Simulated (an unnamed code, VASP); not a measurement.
## InGaP2 in two plane-wave programs

Aim: how closely do two programs agree when they are given the same cell, functional and k mesh? Of the first pair: The structure shown is the start of the unnamed-code relaxation below; VASP solves that cell, so the two are compared at the walk's first step.

Calculated with the unnamed code; plane waves, with VASP 6.6.1 beside it; LDA.

## 1. Starting point

The cell holds 16 atoms: 4 Ga, 8 P and 4 In. Its edges and angles: a = 3.854 Å, b = 3.854 Å, c = 23.526 Å, α = 90.0°, β = 90.0°, γ = 90.0°. It derives from GaP and InP. As first built, before any earlier steps moved the atoms or strained the cell (in the runner's words): kind superlattice; a GaP; b InP; planes_each 8; in_plane_lattice_ang 5.4505; series ['offset GaP InP', 5.4505, 'in-plane lattice (Å)']. The structure's axis is c.

## 2. The unnamed code: relaxation, LDA

The unnamed code runs on its PAW soft_1 files.

The two programs are compared at the cell with which this relaxation starts, whose forces are those of its first step.

The input, input.yaml:

```yaml
crystal:
  lattice:
    - [3.8540855109, 0.0, 0.0]
    - [0.0, 3.8540855109, 0.0]
    - [0.0, 0.0, 23.5261]
  atoms:
    - { symbol: Ga, position: [0.0, 0.0, 0.0] }
    - { symbol: P, position: [0.5, 0.0, 0.0579197147] }
    - { symbol: Ga, position: [0.5, 0.5, 0.1158394294] }
    - { symbol: P, position: [0.0, 0.5, 0.1737591441] }
    - { symbol: Ga, position: [0.0, 0.0, 0.2316788588] }
    - { symbol: P, position: [0.5, 0.0, 0.2895985735] }
    - { symbol: Ga, position: [0.5, 0.5, 0.3475182882] }
    - { symbol: P, position: [0.0, 0.5, 0.4054380029] }
    - { symbol: In, position: [0.0, 0.0, 0.4633577176] }
    - { symbol: P, position: [0.5, 0.0, 0.5304380029] }
    - { symbol: In, position: [0.5, 0.5, 0.5975182882] }
    - { symbol: P, position: [0.0, 0.5, 0.6645985735] }
    - { symbol: In, position: [0.0, 0.0, 0.7316788588] }
    - { symbol: P, position: [0.5, 0.0, 0.7987591441] }
    - { symbol: In, position: [0.5, 0.5, 0.8658394294] }
    - { symbol: P, position: [0.0, 0.5, 0.9329197147] }
kpoints:
  mp_grid: { grid: [6, 6, 1] }
scf:
  occupations: { method: fermi_dirac, width: 0.02 }
  n_extra_bands: 16
hamiltonian:
  xc: lda
  pseudopotentials: { kind: paw, paw: { folder: soft_1 }, xc_functional: pbe }
output:
  forces: true
relax:
  f_tol: 0.03
  max_steps: 40
  cell: { fix: [a, b, angles] }
```

Launch:

```bash
$ dft run input.yaml --threads 4 --pin off --max-ram 11264MiB --backend cpu --events-out ev --progress --plain --runs-dir out
```

Numbers of over 12 decimals in the logs are rounded to 6 here.

Output:

```text
scf.n_extra_bands = 16 over 72 filled bands (N_el = 144.0): the run solves 88 bands
Engine: dft, aarch64-unknown-linux-gnu
Pseudopotentials: kind: paw
Pseudopotential: Ga, paw, valence charge 13, recommended cutoff 420 eV (normal), soft_1/Ga.paw
Pseudopotential: P, paw, valence charge 5, recommended cutoff 420 eV (normal), soft_1/P.paw
Pseudopotential: In, paw, valence charge 13, recommended cutoff 420 eV (normal), soft_1/In.paw
Functional definition: SPW92
  exchange = slater_x
  correlation = pw_c
Crystal: 16 atoms, lattice volume = 349.456 Å³
Basis set: ecut = 420 eV, 6879 PW (Γ)
Bands: 88, of which v1, the nominal top of the filled ones, is band 72 counted from 1 (71 counted from 0)
Symmetry: 4 space group operations
Space group: Pmm2 (ITA 25), of the structure as read, at distance tolerance 7.0e-5 Å
k-points: 16 of 36
Non-local potential: Ga, projectors of the file, l = 0: 2, l = 1: 2, l = 2: 3, l = 3: 1
Non-local potential: P, projectors of the file, l = 0: 2, l = 1: 2, l = 2: 1
Non-local potential: In, projectors of the file, l = 0: 2, l = 1: 2, l = 2: 2, l = 3: 1
PAW form: soft (Blöchl's): semilocal exchange-correlation on the pseudo side does not see the compensation charge
PAW frozen core: Ga, regenerated for the run's functional, and the local potential with it (the file was generated under x = pbe(κ = 0.804, μ = 0.219515), c = pbe(β = 0.066725))
PAW frozen core: P, regenerated for the run's functional, and the local potential with it (the file was generated under x = pbe(κ = 0.804, μ = 0.219515), c = pbe(β = 0.066725))
PAW frozen core: In, regenerated for the run's functional, and the local potential with it (the file was generated under x = pbe(κ = 0.804, μ = 0.219515), c = pbe(β = 0.066725))
PAW one-centre angular grid: Ga, 590 points (default); XC on 64 Gauss nodes
PAW one-centre angular grid: P, 110 points (default); XC on 64 Gauss nodes
PAW one-centre angular grid: In, 590 points (default); XC on 64 Gauss nodes
Initial density: superposition of atomic densities (chi_scale 0.1, normalization cell, long waves kept (reshape's long-wave potential 0.82 eV rms))
Initial wavefunctions: pseudopotential atomic-orbital guess
Functional: x = slater, c = lda
SCF iter   1: F=—  HF=-42470.813111 eV  |F-HF|=—  |Δ(HF+E_count)|=         —  Δρ=3.90e-2  dr2=1.04e1  ethr=3.10e-3  ⟨swp⟩=8.6  Hψ=6299  notcnv=0  defer=25
preconditioner: auto → Resta (q_TF=auto, 2.354 Å⁻¹)  ε∞=4.2  [insulator: Δε(μ)=0.510 eV  Ē_g=13.341 eV  σ=0.020 eV  W_gap=1.00  n_scr=80 (ndim 8)  ℏωp=23.8 eV  f_vac=0.000  D(μ)=0.00/eV (n_scr^D=0)  ε∞_Penn≈4.2]
SCF iter   2: F=—  HF=-42469.046575 eV  |F-HF|=—  |Δ(HF+E_count)|=    1.77e0  Δρ=2.30e-2  dr2=2.82e0  ethr=3.10e-3  ⟨swp⟩=2.9  Hψ=2154  notcnv=0  defer=147
SCF iter   3: F=—  HF=-42468.494284 eV  |F-HF|=—  |Δ(HF+E_count)|=   5.52e-1  Δρ=4.71e-3  dr2=7.06e-2  ethr=1.96e-3  ⟨swp⟩=4.5  Hψ=2831  notcnv=0  defer=150
SCF iter   4: F=—  HF=-42468.441715 eV  |F-HF|=—  |Δ(HF+E_count)|=   5.26e-2  Δρ=2.33e-3  dr2=2.18e-2  ethr=4.90e-5  ⟨swp⟩=3.6  Hψ=2901  notcnv=0  defer=153
SCF iter   5: F=—  HF=-42468.434799 eV  |F-HF|=—  |Δ(HF+E_count)|=   6.92e-3  Δρ=6.91e-4  dr2=2.83e-3  ethr=1.52e-5  ⟨swp⟩=2.0  Hψ=2510  notcnv=0  defer=153
SCF iter   6: F=—  HF=-42468.434902 eV  |F-HF|=—  |Δ(HF+E_count)|=   1.04e-4  Δρ=2.48e-4  dr2=2.76e-4  ethr=1.96e-6  ⟨swp⟩=2.2  Hψ=2109  notcnv=0  defer=153
SCF iter   7: F=—  HF=-42468.434964 eV  |F-HF|=—  |Δ(HF+E_count)|=   6.20e-5  Δρ=4.00e-5  dr2=5.57e-6  ethr=1.92e-7  ⟨swp⟩=2.0  Hψ=2407  notcnv=0  defer=153
SCF iter   8: F=—  HF=-42468.434767 eV  |F-HF|=—  |Δ(HF+E_count)|=   1.97e-4  Δρ=2.39e-5  dr2=1.30e-6  ethr=3.87e-9  ⟨swp⟩=2.3  Hψ=2478  notcnv=0  defer=153
SCF iter   9: F=—  HF=-42468.434766 eV  |F-HF|=—  |Δ(HF+E_count)|=   1.16e-6  Δρ=6.39e-6  dr2=1.50e-7  ethr=9.00e-10  ⟨swp⟩=2.0  Hψ=2396  notcnv=0  defer=153
SCF iter  10: F=-42468.434766 eV  HF=-42468.434766 eV  |F-HF|=3.49e-9  |Δ(HF+E_count)|=   8.41e-8  Δρ=1.55e-6  dr2=1.20e-8  ethr=6.94e-11  ⟨swp⟩=4.8  Hψ=4591  notcnv=0
SCF 1 converged in 10 iterations: F = -42468.434766 eV  dr2 = 1.20e-8
  greatest PAW one-centre occupation: 0.995 electrons in one spin orbital (limit 2), on the Ga atom at site 0 (counted from 0), in its partial waves of l = 2
relax step   1: F+E_penalty+E_count = -42468.43476612 eV  Δ(F+E_penalty+E_count) = +0.000e0 eV  max|allowed force component| = 1.885e0 eV/Å  Δτ_max = 0.0000 Å  P = +1.110 GPa  Ω = 349.456 Å³  fix = [a, b, alpha, beta, gamma]  reactions: a +2.271, b +3.286 GPa  (10 SCF iters, dr2 threshold 1.00e-7 eV, accepted)
[...]
relax step   2: F+E_penalty+E_count = -42468.87543768 eV  Δ(F+E_penalty+E_count) = -4.407e-1 eV  max|allowed force component| = 2.219e-1 eV/Å  Δτ_max = 0.1400 Å  P = +2.412 GPa  Ω = 342.834 Å³  energy of the carried Pulay correction = +7.921e-4 eV  fix = [a, b, alpha, beta, gamma]  reactions: a +3.420, b +3.538 GPa  (7 SCF iters, dr2 threshold 1.60e-6 eV, accepted)
[...]
relax step   3: F+E_penalty+E_count = -42468.88444418 eV  Δ(F+E_penalty+E_count) = -9.006e-3 eV  max|allowed force component| = 5.595e-3 eV/Å  Δτ_max = 0.0309 Å  P = +2.220 GPa  Ω = 343.466 Å³  energy of the carried Pulay correction = +7.159e-4 eV  fix = [a, b, alpha, beta, gamma]  reactions: a +3.327, b +3.336 GPa  (6 SCF iters, dr2 threshold 1.60e-6 eV, accepted)
[...]
relax step   4: F+E_penalty+E_count = -42468.88379226 eV  Δ(F+E_penalty+E_count) = +6.519e-4 eV  max|allowed force component| = 5.612e-3 eV/Å  Δτ_max = 0.0000 Å  P = +2.219 GPa  Ω = 343.466 Å³  fix = [a, b, alpha, beta, gamma]  reactions: a +3.326, b +3.335 GPa  stress off target by 3.69e-3 GPa on what of the cell is left free  SCF on the basis re-selected at this cell (its energy is not comparable with the rows above)  (6 SCF iters)
basis re-selected at this cell: Δ(F+E_penalty+E_count) = +6.519e-4 eV, ΔP = -0.001 GPa vs the last step (what re-selecting the basis moved, of the pressure what is left beyond the Pulay correction that the steps carried, after the strain that the cell walked since its last selection, with what the two solves' SCF thresholds leave and, on support functions, any second-order correction that the steps lacked; it is no m [...]
SCF converged after 6 iterations
Free energy (F): -42468.883792 eV
Harris-Foulkes:  -42468.883792 eV  (|F-HF|=1.46e-11)
Internal energy: -42468.883792 eV  (E = F + TS)
E sigma→0 (E₀):  -42468.883792 eV
Fermi energy:    8.245729 eV
--- Per-component energies (eV) ---
  E_band       = -398.949885
  E_kinetic    = 1892.788930
  E_local      = -12513.550265  (includes V_loc(G=0)·N_el)
  E_nonlocal   = 1227.512697
  E_hartree    = 6453.952188
  E_xc         = -1403.496989
  E_vxc        = -1085.436858  (∫ρ·V_xc dr)
  E_paw        = -28178.054108  (= ΣΔE_a)
  E_vpaw       = -2828.168478  (= ΣTr[D̂ρ^β])
  E_aug_tail   = -0.000525  (compensation charges beyond the density's cutoff)
  E_ewald      = -9957.026596
  E_core_change = 8.990877  (= ΣΔE_core)
  E_smearing   = -0.000000  (= −TS)
  E_closure    = -0.000000  (closes the sum)
  Σ components = -42468.883792   (vs F -42468.883792, Δ=0.00e0)
--- Forces (eV/Å), atoms counted from 1 ---
  atom   1  Ga     0.00000000     0.00000000     0.00098109
  atom   2  P      0.00000000     0.00000000     0.00561201
  atom   3  Ga     0.00000000     0.00000000     0.00432124
  atom   4  P     -0.00000000     0.00000000    -0.00157723
  atom   5  Ga     0.00000000     0.00000000     0.00542461
  atom   6  P     -0.00000000     0.00000000    -0.00015541
  atom   7  Ga     0.00000000     0.00000000     0.00049779
  atom   8  P     -0.00000000     0.00000000    -0.00533954
  atom   9  In    -0.00000000     0.00000000    -0.00046606
  atom  10  P     -0.00000000     0.00000000    -0.00168038
  atom  11  In     0.00000000     0.00000000     0.00313698
  atom  12  P     -0.00000000     0.00000000    -0.00558812
  atom  13  In    -0.00000000     0.00000000    -0.00008743
  atom  14  P     -0.00000000     0.00000000    -0.00491344
  atom  15  In    -0.00000000     0.00000000    -0.00329728
  atom  16  P      0.00000000     0.00000000     0.00312730
  max |Σ_I F_I| component: 3.86e-6 eV/Å
--- Stress (GPa, compression-positive) ---
        3.325945       0.000000       0.000000
        0.000000       3.334848       0.000000
        0.000000       0.000000      -0.003691
  P = ⅓ Tr σ = 2.2190 GPa (22.190 kbar)
--- Relaxed structure (3 steps of the walk, 3 accepted, 1 SCFs on fresh bases) ---
  F+E_penalty+E_count = -42468.88379226 eV   max|allowed force component| = 5.612e-3 eV/Å   (the final SCF, on the basis selected at the relaxed cell)
  cell:  # Å, volume = 343.4658 Å³
    - [3.8540855109, 0.0, 0.0]
    - [0.0, 3.8540855109, 0.0]
    - [0.0, 0.0, 23.122824]
  atoms:
    - { symbol: Ga, position: [0.0, 0.0, -0.0039671] }
    - { symbol: P, position: [0.5, 0.0, 0.053761] }
    - { symbol: Ga, position: [0.5, 0.5, 0.111416] }
    - { symbol: P, position: [0.0, 0.5, 0.169104] }
    - { symbol: Ga, position: [0.0, 0.0, 0.226776] }
    - { symbol: P, position: [0.5, 0.0, 0.284473] }
    - { symbol: Ga, position: [0.5, 0.5, 0.342265] }
    - { symbol: P, position: [0.0, 0.5, 0.399368] }
    - { symbol: In, position: [0.0, 0.0, 0.467286] }
    - { symbol: P, position: [0.5, 0.0, 0.534555] }
    - { symbol: In, position: [0.5, 0.5, 0.601897] }
    - { symbol: P, position: [0.0, 0.5, 0.669261] }
    - { symbol: In, position: [0.0, 0.0, 0.736589] }
    - { symbol: P, position: [0.5, 0.0, 0.803926] }
    - { symbol: In, position: [0.5, 0.5, 0.871146] }
    - { symbol: P, position: [0.0, 0.5, 0.939004] }
```

It took 49 s on 4 threads of Arm Neoverse V1, shared host; peak memory 1.1 GiB.

(Continued in part 2 of 2.)

[Lines on the potential files, build, host, timing and source positions are cut from VASP's logs without a mark.]

[Logs are printed without paths, hosts, clocks, repeated set-up lines and the standing remarks that a program may print on its own settings, such as how far it seeks lower states.]

[Hosts, paths, dates, database ids (printed as entryN), source tags and the programs' standing remarks are cut or masked in the printed files.]

[VASP runs that did not converge can be left out without a line of their own.]
